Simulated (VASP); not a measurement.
A VASP calculation is set up with these files.

### POSCAR
```
AlB2
1
    1.5031607221    -2.6035502790    -0.0000000000
    1.5031607221     2.6035502790     0.0000000000
    0.0000000000     0.0000000000     3.2922172008
Al B
1 2
Direct
  0.0000000000   1.0000000000   0.0000000000
  0.3333330000   0.6666670000   0.5000000000
  0.6666670000   0.3333330000   0.5000000000
```

File KPOINTS:
```
Automatic mesh
0
Gamma
13 13 10
0 0 0
```

**INCAR**
```
ALGO = Normal
EDIFF = 1E-7
ENCUT = 520
GGA = PE
ISIF = 2
ISMEAR = -5
LASPH = .True.
LCHARG = .True.
LEFG = .True.
LORBIT = 11
LREAL = .False.
LWAVE = .False.
NEDOS = 601
NELM = 100
PREC = Accurate
SYSTEM = AlB2
```

POTCAR, in this order: Al B (PBE.64 set). Program: vasp_std.

Problem. Write an equivalent input for Quantum ESPRESSO's pw.x.

Solution. One equivalent input (not run):
```
&CONTROL
  calculation = 'scf'
  pseudo_dir = './pseudo'
  outdir = './out'
  tprnfor = .true.
  tstress = .true.
/
&SYSTEM
  ibrav = 0
  nat = 3
  ntyp = 2
  ecutwfc = 76
  occupations = 'tetrahedra'
  input_dft = 'pbe'
/
&ELECTRONS
  conv_thr = 7.3e-09
  electron_maxstep = 100
/
ATOMIC_SPECIES
  Al 26.982 Al.upf
  B 10.810 B.upf
CELL_PARAMETERS angstrom
     1.5031607   -2.6035503   -0.0000000
     1.5031607    2.6035503    0.0000000
     0.0000000    0.0000000    3.2922172
ATOMIC_POSITIONS crystal
  Al   0.0000000  1.0000000  0.0000000
  B    0.3333330  0.6666670  0.5000000
  B    0.6666670  0.3333330  0.5000000
K_POINTS automatic
  13 13 10 0 0 0
```
What does not carry over: the potentials are each code's own (VASP's PAW set, PseudoDojo norm-conserving files in pw.x), so ENCUT and ecutwfc are chosen apart and not converted; conv_thr bounds pw.x's estimated SCF error, while EDIFF bounds the energy change between steps; the field gradients of LEFG aren't asked of the other code.

The compound is AlB2 in the AlB2 type structure. It was relaxed first.
